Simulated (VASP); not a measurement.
# SbAs (wurtzite type) (P6_3mc) in VASP: single point with PBE

Aim: the single point of SbAs (wurtzite type) with PBE.

Everything below comes from runs of VASP 6.6.1. Logs are shortened: lines on timing, memory, paths and dates and some standing lists are left out, and cuts for length are marked.

**1. The cell of the first run**

The structure is hexagonal, space group P6_3mc (No. 186). The conventional cell has a = 4.934 Å, b = 4.934 Å, c = 6.219 Å, α = 90.00°, β = 90.00°, γ = 120.00°. Within 3.6 Å of Sb (site symmetry 3m) lie 5 As at 2.70 to 3.52 Å. Within 3.6 Å of As (site symmetry 3m) lie 5 Sb at 2.70 to 3.52 Å.

**2. Single point, PBE**

The input, POSCAR:

```
SbAs
1.0
    4.9335428486      0.0000000000      0.0000000000
   -2.4667714243      4.2725734376      0.0000000000
    0.0000000000      0.0000000000      6.2186091418
Sb As
2 2
Direct
    0.3333333333      0.6666666667     -0.0288131962
    0.6666666667      0.3333333333      0.4711868038
    0.3333333333      0.6666666667      0.4048131962
    0.6666666667      0.3333333333      0.9048131962
```

The input, INCAR.step1:

```
SYSTEM = SbAs
PREC = Accurate ; ENCUT = 520
EDIFF = 1E-7 ; ISMEAR = -1
SIGMA = 0.05 ; LREAL = .False.
LASPH = .True. ; NELM = 100
ALGO = Normal ; ISIF = 2
LWAVE = .False. ; LCHARG = .True.
GGA = PE ; NBANDS = 18
```

The input, KPOINTS.step1:

```
Automatic mesh
0
Gamma
  10 10 5
  0 0 0
```

The input, INCAR.step2:

```
SYSTEM = SbAs
PREC = Accurate ; ENCUT = 520
EDIFF = 1E-7 ; ISMEAR = -5
SIGMA = 0.05 ; LREAL = .False.
LASPH = .True. ; NELM = 100
ALGO = Normal ; ISIF = 2
LWAVE = .False. ; LCHARG = .False.
GGA = PE ; LORBIT = 10
NBANDS = 18 ; NEDOS = 2001
ICHARG = 11
```

The input, KPOINTS.step2:

```
Automatic mesh
0
Gamma
  15 15 8
  0 0 0
```

Potentials or basis: VASP PAW PBE potentials, release 64 (Sb, As).

Launch:

```sh
$ cat potpaw_PBE.64/Sb/POTCAR potpaw_PBE.64/As/POTCAR > POTCAR
$ cp INCAR.step1 INCAR
$ cp KPOINTS.step1 KPOINTS
$ mpirun -np 1 vasp_std > vasp.out
$ cp INCAR.step2 INCAR
$ cp KPOINTS.step2 KPOINTS
$ mpirun -np 1 vasp_std > vasp.out
```

OUTCAR:

```text
SYSTEM = SbAs
   PREC = Accurate
   ENCUT = 520
   EDIFF = 1E-7
   ISMEAR = -5
   LREAL = .False.
   LASPH = .True.
   NELM = 100
   ISIF = 2
   GGA = PE
   LORBIT = 10
   ICHARG = 11

 ion  position               nearest neighbor table
   1  0.333  0.667  0.971-   3 2.70   4 2.88   4 2.88   4 2.88
   2  0.667  0.333  0.471-   4 2.70   3 2.88   3 2.88   3 2.88
   3  0.333  0.667  0.405-   1 2.70   2 2.88   2 2.88   2 2.88
   4  0.667  0.333  0.905-   2 2.70   1 2.88   1 2.88   1 2.88

  LATTYP: Found a hexagonal cell.
 ALAT       =     4.9335428486
 C/A-ratio  =     1.2604753486

  Lattice vectors:

 A1 = (   4.9335428486,   0.0000000000,   0.0000000000)
 A2 = (  -2.4667714243,   4.2725734376,   0.0000000000)
 A3 = (   0.0000000000,   0.0000000000,   6.2186091418)

Analysis of symmetry for initial positions (statically):
=====================================================================
 Subroutine PRICEL returns:
 Original cell was already a primitive cell.

 Routine SETGRP: Setting up the symmetry group for a
 hexagonal supercell.

 Subroutine GETGRP returns: Found 12 space group operations
 (whereof  6 operations were pure point group operations)
 out of a pool of 24 trial point group operations.

The static configuration has the point symmetry C_3v.
 The point group associated with its full space group is C_6v.

Analysis of symmetry for dynamics (positions and initial velocities):
=====================================================================
 Subroutine PRICEL returns:
 Original cell was already a primitive cell.

 Routine SETGRP: Setting up the symmetry group for a
 hexagonal supercell.

 Subroutine GETGRP returns: Found 12 space group operations
 (whereof  6 operations were pure point group operations)
 out of a pool of 24 trial point group operations.

The dynamic configuration has the point symmetry C_3v.
 The point group associated with its full space group is C_6v.

 Subroutine INISYM returns: Found 12 space group operations
 (whereof  6 operations are pure point group operations),
 and found     1 'primitive' translations

----------------------------------------------------------------------------------------

                                     Primitive cell

  volume of cell :     131.0816

  direct lattice vectors                    reciprocal lattice vectors
     4.933542849  0.000000000  0.000000000     0.202694094  0.117025490  0.000000000
    -2.466771424  4.272573438  0.000000000     0.000000000  0.234050980  0.000000000
     0.000000000  0.000000000  6.218609142     0.000000000  0.000000000  0.160807662

  length of vectors
     4.933542849  4.933542849  6.218609142     0.234050980  0.234050980  0.160807662

  position of ions in fractional coordinates (direct lattice)
     0.333333333  0.666666667  0.971186804
     0.666666667  0.333333333  0.471186804
     0.333333333  0.666666667  0.404813196
     0.666666667  0.333333333  0.904813196

  ion indices of the primitive-cell ions
   primitive index   ion index
                 1           1
                 2           2
                 3           3
                 4           4

----------------------------------------------------------------------------------------

 KPOINTS: Automatic mesh

Automatic generation of k-mesh.
 Grid dimensions read from file:
 generate k-points for:   15   15    8

 Generating k-lattice:

  Cartesian coordinates                     Fractional coordinates (reciprocal lattice)
     0.013512940  0.007801699  0.000000000     0.066666667  0.000000000  0.000000000
     0.000000000  0.015603399  0.000000000     0.000000000  0.066666667  0.000000000
     0.000000000  0.000000000  0.020100958     0.000000000  0.000000000  0.125000000

  Length of vectors
     0.015603399  0.015603399  0.020100958

  Shift w.r.t. Gamma in fractional coordinates (k-lattice)
     0.000000000  0.000000000  0.000000000

 TETIRR: Found   1832 inequivalent tetrahedra from    10800

 Subroutine IBZKPT returns following result:
 ===========================================

 Found    135 irreducible k-points:

 Following reciprocal coordinates:
            Coordinates               Weight
  0.000000  0.000000  0.000000      1.000000
  0.066667  0.000000  0.000000      6.000000
  0.133333  0.000000  0.000000      6.000000
  0.200000  0.000000  0.000000      6.000000
  0.266667  0.000000  0.000000      6.000000
  0.333333  0.000000  0.000000      6.000000
[... 16 lines left out ...]
  0.333333  0.200000  0.000000     12.000000
  0.400000  0.200000  0.000000      6.000000
 [... further k-points ...]
   k-points           NKPTS =    135   k-points in BZ     NKDIM =    135   number of bands    NBANDS=     18
   number of dos      NEDOS =   2001   number of ions     NIONS =      4
   total plane-waves  NPLWV =  76800
   dimension x,y,z NGX =    40 NGY =   40 NGZ =   48
   dimension x,y,z NGXF=    80 NGYF=   80 NGZF=   96
   ions per type =               2   2
   NGX,Y,Z   is equivalent  to a cutoff of  13.48, 13.48, 12.83 a.u.
   NGXF,Y,Z  is equivalent  to a cutoff of  26.96, 26.96, 25.66 a.u.
 SYSTEM =  SbAs
   PREC   = accura    normal or accurate (medium, high low for compatibility)
   ISTART =      0    job   : 0-new  1-cont  2-samecut
   ICHARG =     11    charge: 1-file 2-atom 10-const
   ISPIN  =      1    spin polarized calculation?
   LNONCOLLINEAR =      F non collinear calculations
   LSORBIT =      F    spin-orbit coupling
   LASPH  =      T    aspherical Exc in radial PAW
   ENCUT  =  520.0 eV  38.22 Ry    6.18 a.u.   9.17  9.17 11.56*2*pi/ulx,y,z
   NELM   =    100;   NELMIN=  2; NELMDL=  0     # of ELM steps
   EDIFF  = 0.1E-06   stopping-criterion for ELM
   LREAL  =      F    real-space projection
   EDIFFG = 0.1E-05   stopping-criterion for IOM
   NSW    =      0    number of steps for IOM
   IBRION =     -1    ionic relax: 0-MD 1-quasi-New 2-CG
   NFREE  =      0    steps in history (QN), initial steepest desc. (CG)
   ISIF   =      2    stress and relaxation
   ISYM   =      2    0-nonsym 1-usesym 2-fastsym
   POTIM  = 0.5000    time-step for ionic-motion
   TEBEG  =    0.0;   TEEND  =   0.0 temperature during run
   PSTRESS=    0.0 pullay stress
   NELECT =      20.0000    total number of electrons
   NUPDOWN=      -1.0000    fix difference up-down
   EMIN   =  10.00;   EMAX   =-10.00  energy-range for DOS
   EFERMI =   0.00;   METHOD = LEGACY
   ISMEAR =    -5;   SIGMA  =   0.05  broadening in eV -4-tet -1-fermi 0-gaus
   EFERMI_NEDOS =   21; number of points for ismear=-14 and -15
   IALGO  =     38    algorithm
   IMIX   =      4    mixing-type and parameters
     AMIX     =   0.40;   BMIX     =  1.00
     AMIX_MAG =   1.60;   BMIX_MAG =  1.00
  volume/ion in A,a.u.               =      32.77       221.15
  Fermi-wavevector in a.u.,A,eV,Ry     =   0.874791  1.653115 10.411983  0.765259
  Thomas-Fermi vector in A             =   1.994371
   LORBIT       =     10    0 simple, 1 ext, 2 COOP (PROOUT), +10 PAW based schemes
   GGA     = PE    functional components
   LHFCALC =     F    Hartree Fock is set to
   AEXX    =    0.0000 exact exchange contribution
   IVDW    =     0    specifies the selected vdW correction
   LEPSILON=     F    determine dielectric tensor
   LRPA    =     F    only Hartree local field effects (RPA)
 non-spin polarized calculation
 Fermi weights with tetrahedron method with Bloechl corrections
  energy-cutoff  :      520.00
  volume of cell :      131.08
 maximum number of plane-waves:      3555
 NGX is ok and might be reduce to    40

 number of electron      19.9999998 magnetization

 Free energy of the ion-electron system (eV)
  ---------------------------------------------------
  ext. energy  EPLUGINS =         0.00000000
  ---------------------------------------------------
  free energy    TOTEN  =       -17.07139497 eV

  energy without entropy =      -17.07139497  energy(sigma->0) =      -17.07139497

 E-fermi :   4.4212     XC(G=0):  -8.4699

 val. band max:        4.4510461785   @ k =   0.3333   0.2000   0.1250
 cond. band min:       4.4025428028   @ k =   0.1333   0.0667   0.1250
 fundamental gap:     -0.0485033757
 Fermi energy:         4.4211935543

 k-point     1 :       0.0000    0.0000    0.0000
  band No.  band energies     occupation
      1      -8.7070      2.00000
      2      -6.6133      2.00000
      3      -4.4471      2.00000
      4      -1.3989      2.00000
      5      -0.3503      2.00000
      6       0.5658      2.00000
[... 10 lines left out ...]
     17       9.2477      0.00000
     18       9.2478      0.00000

 k-point     2 :       0.0667    0.0000    0.0000
  band No.  band energies     occupation
      1      -8.6816      2.00000
      2      -6.5963      2.00000
      3      -4.4966      2.00000
      4      -1.5208      2.00000
      5      -0.4549      2.00000
      6       0.5219      2.00000
[... 10 lines left out ...]
     17       9.1918      0.00000
     18       9.3138      0.00000

 k-point     3 :       0.1333    0.0000    0.0000
  band No.  band energies     occupation
      1      -8.6061      2.00000
      2      -6.5501      2.00000
      3      -4.6340      2.00000
      4      -1.8390      2.00000
      5      -0.6178      2.00000
      6       0.4064      2.00000
[... 10 lines left out ...]
     17       9.0648      0.00000
     18       9.5230      0.00000

 k-point     4 :       0.2000    0.0000    0.0000
  band No.  band energies     occupation
      1      -8.4833      2.00000
      2      -6.4912      2.00000
      3      -4.8243      2.00000
      4      -2.2644      2.00000
      5      -0.7151      2.00000
      6       0.2549      2.00000
[... 10 lines left out ...]
     17       8.9417      0.00000
     18       9.8507      0.00000

 k-point     5 :       0.2667    0.0000    0.0000
  band No.  band energies     occupation
      1      -8.3187      2.00000
      2      -6.4561      2.00000
      3      -5.0039      2.00000
      4      -2.7253      2.00000
      5      -0.7262      2.00000
      6       0.1013      2.00000
[... 10 lines left out ...]
     17       8.8848      0.00000
     18       9.8159      0.00000

 k-point     6 :       0.3333    0.0000    0.0000
  band No.  band energies     occupation
      1      -8.1235      2.00000
      2      -6.4974      2.00000
      3      -5.0920      2.00000
      4      -3.1713      2.00000
      5      -0.6666      2.00000
      6      -0.0304      2.00000
[... 307 lines left out ...]
 k-point    21 :       0.2000    0.2000    0.0000
  band No.  band energies     occupation
      1      -8.0706      2.00000
      2      -6.5206      2.00000
      3      -5.0883      2.00000
      4      -3.2669      2.00000
      5      -0.5833      2.00000
      6      -0.3649      2.00000
[... 10 lines left out ...]
     17       9.3572      0.00000
     18       9.4828      0.00000

 k-point    22 :       0.2667    0.2000    0.0000
  band No.  band energies     occupation
      1      -7.8671      2.00000
      2      -6.6643      2.00000
      3      -5.0231      2.00000
      4      -3.6338      2.00000
      5      -0.5632      2.00000
      6      -0.4287      2.00000
[... 10 lines left out ...]
     17       9.2486      0.00000
     18       9.5409      0.00000

 k-point    23 :       0.3333    0.2000    0.0000
  band No.  band energies     occupation
      1      -7.6673      2.00000
      2      -6.8461      2.00000
      3      -4.8851      2.00000
      4      -3.9454      2.00000
      5      -0.6802      2.00000
      6      -0.2711      2.00000
[... 10 lines left out ...]
     17       9.2194      0.00000
     18       9.8973      0.00000

 k-point    24 :       0.4000    0.2000    0.0000
  band No.  band energies     occupation
      1      -7.5643      2.00000
      2      -6.9466      2.00000
      3      -4.7959      2.00000
      4      -4.0908      2.00000
      5      -0.7209      2.00000
      6      -0.1846      2.00000
[... 10 lines left out ...]
     17       9.3439      0.00000
     18      10.0842      0.00000

 [... further k-points ...]

------------------------ aborting loop because EDIFF is reached ----------------------------------------

  FORCE on cell =-STRESS in cart. coord.  units (eV):
  Direction    XX          YY          ZZ          XY          YZ          ZX
  --------------------------------------------------------------------------------------
  -------------------------------------------------------------------------------------
  Total        0.0906969      0.0906969      0.2814403      0.0000000      0.0000000      0.0000000
  in kB        1.1085652      1.1085652      3.4399734      0.0000000      0.0000000      0.0000000
  external PRESSURE =       1.8857013 kB  Pullay stress =       0.0000000 kB

 VOLUME and BASIS-vectors are now :
 -----------------------------------------------------------------------------
  energy-cutoff  :      520.00
  volume of cell :      131.08
      direct lattice vectors                 reciprocal lattice vectors
     4.933542849  0.000000000  0.000000000     0.202694094  0.117025490  0.000000000
    -2.466771424  4.272573438  0.000000000     0.000000000  0.234050980  0.000000000
     0.000000000  0.000000000  6.218609142     0.000000000  0.000000000  0.160807662

 POSITION                                       TOTAL-FORCE (eV/Angst)
 -----------------------------------------------------------------------------------
     -0.00000      2.84838      6.03943         0.000000      0.000000     -0.035071
      2.46677      1.42419      2.93013         0.000000     -0.000000     -0.035071
     -0.00000      2.84838      2.51738        -0.000000      0.000000      0.035071
      2.46677      1.42419      5.62668         0.000000     -0.000000      0.035071
 -----------------------------------------------------------------------------------
    total drift:                               -0.000000      0.000000      0.000873

  FREE ENERGIE OF THE ION-ELECTRON SYSTEM (eV)
  ---------------------------------------------------
  free  energy   TOTEN  =       -17.0713949656 eV

  energy  without entropy=      -17.0713949656  energy(sigma->0) =      -17.07139497

 total charge

# of ion       s       p       d       tot
------------------------------------------
    1        1.244   1.077   0.033   2.355
    2        1.244   1.077   0.033   2.355
    3        1.311   1.351   0.027   2.689
    4        1.311   1.351   0.027   2.689
--------------------------------------------------
tot          5.110   4.856   0.120  10.086
```

It took 4.5 min on 1 thread of AMD EPYC 7R13 (Zen 3), shared host; peak memory 0.43 GiB.

Results:

| Property | Result |
| --- | --- |
| Valence electrons inside the program's atomic spheres | Sb 2.35; As 2.69 |

Caveat: spin-orbit coupling is left out, which moves the levels of the heavy elements.
